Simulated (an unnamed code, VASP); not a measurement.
**EuCo in VASP and in the unnamed code**

INCAR

```
SYSTEM = EuCo
PREC = Accurate
ENCUT = 520
EDIFF = 1E-6
ISMEAR = -1
SIGMA = 0.1
LREAL = .False.
LASPH = .True.
NELM = 150
ALGO = Normal
ISIF = 2
LWAVE = .False.
LCHARG = .False.
ISPIN = 2
MAGMOM = 7 7 -1.8 -1.8
LORBIT = 11
LMAXMIX = 6
GGA = PE
NBANDS = 38
```

Contents of KPOINTS:

```
Automatic mesh
0
Gamma
  4 4 4
  0 0 0
```

POSCAR

```
EuCo
1.0
    0.0000000000      3.7222486500      3.7222486500
    3.7222486500      0.0000000000      3.7222486500
    3.7222486500      3.7222486500      0.0000000000
Eu Co
2 2
Direct
    0.0000000000      0.0000000000      0.0000000000
    0.2500000000      0.2500000000      0.2500000000
    0.5000000000      0.5000000000      0.5000000000
    0.7500000000      0.7500000000      0.7500000000
```

Input for the unnamed code:

```yaml
crystal:
  lattice:
    - [0.0, 3.72224865, 3.72224865]
    - [3.72224865, 0.0, 3.72224865]
    - [3.72224865, 3.72224865, 0.0]
  atoms:
    - { symbol: Eu, position: [0.0, 0.0, 0.0], spin: 7.0 }
    - { symbol: Eu, position: [0.25, 0.25, 0.25], spin: 7.0 }
    - { symbol: Co, position: [0.5, 0.5, 0.5], spin: -1.8 }
    - { symbol: Co, position: [0.75, 0.75, 0.75], spin: -1.8 }
kpoints:
  mp_grid: { grid: [4, 4, 4], shift: [0, 0, 0] }
magnetization:
  spin_polarized: true
scf:
  occupations: { method: fermi_dirac }
hamiltonian:
  pseudopotentials: { kind: paw }
  xc: pbe
basis:
  ecutwfc: 420
output:
  forces: true
  stress: true
  eigenvalues: true
```

The cell was built by a generator and needn't be a form met in nature.

Alike in both runs: task single point; functional PBE; k mesh 4 × 4 × 4; collinear spin.

```csv
,VASP,unnamed code
version,VASP 6.6.1,unnamed code
potentials or method,"VASP PAW PBE potentials, release 64 (Eu, Co)",PAW plane waves
plane-wave cutoff (eV),520,420
occupations,"fermi-dirac, width 0.1 eV",fermi-dirac
valence electrons in the cell,52,68
```

|  | VASP | unnamed code | unnamed code less VASP |
| --- | --- | --- | --- |
| gap on the k mesh at the Fermi level (eV) | none | none | - |
| pressure (GPa) | -8.1 | -8.1 | -0.03 |
| net moment per atom (μB) | 2.87 | 2.86 | -0.012 |
| size of the moment on the site where the two differ most (μB) | 6.73 | 6.98 | +0.254 |

Site moments also hang on the region over which each program counts them. A gap of «none» marks a metal or a gap that the smearing closes. The two sets of potentials don't hold the same shells in valence.

Caveats: the k mesh is coarse (spacing up to 0.37 Å⁻¹), so the values aren't converged; spin-orbit coupling is left out, which moves the levels of the heavy elements; without U or exact exchange the f levels are misplaced, which can close gaps and shift moments and volumes. The state reached can hang on the start; a lower one may exist.

Run times:

|  | VASP | unnamed code |
| --- | --- | --- |
| wall time | not given | 11 s |
| run on | 1 core | 1 thread |
| processor | AMD EPYC 7R13 (Zen 3) | Intel Xeon Platinum 8488C (Sapphire Rapids) |
| launch command | `mpirun -np 1 vasp_std > vasp.out` | `dft run input.yaml --threads 1 --pin off --max-ram 2560MiB --backend cpu --events-out ev --progress --plain --runs-dir out` |

Each time is that of a single run on a shared host, so it is rough. A run may also have computed things that aren't shown. The unnamed code was a development build.
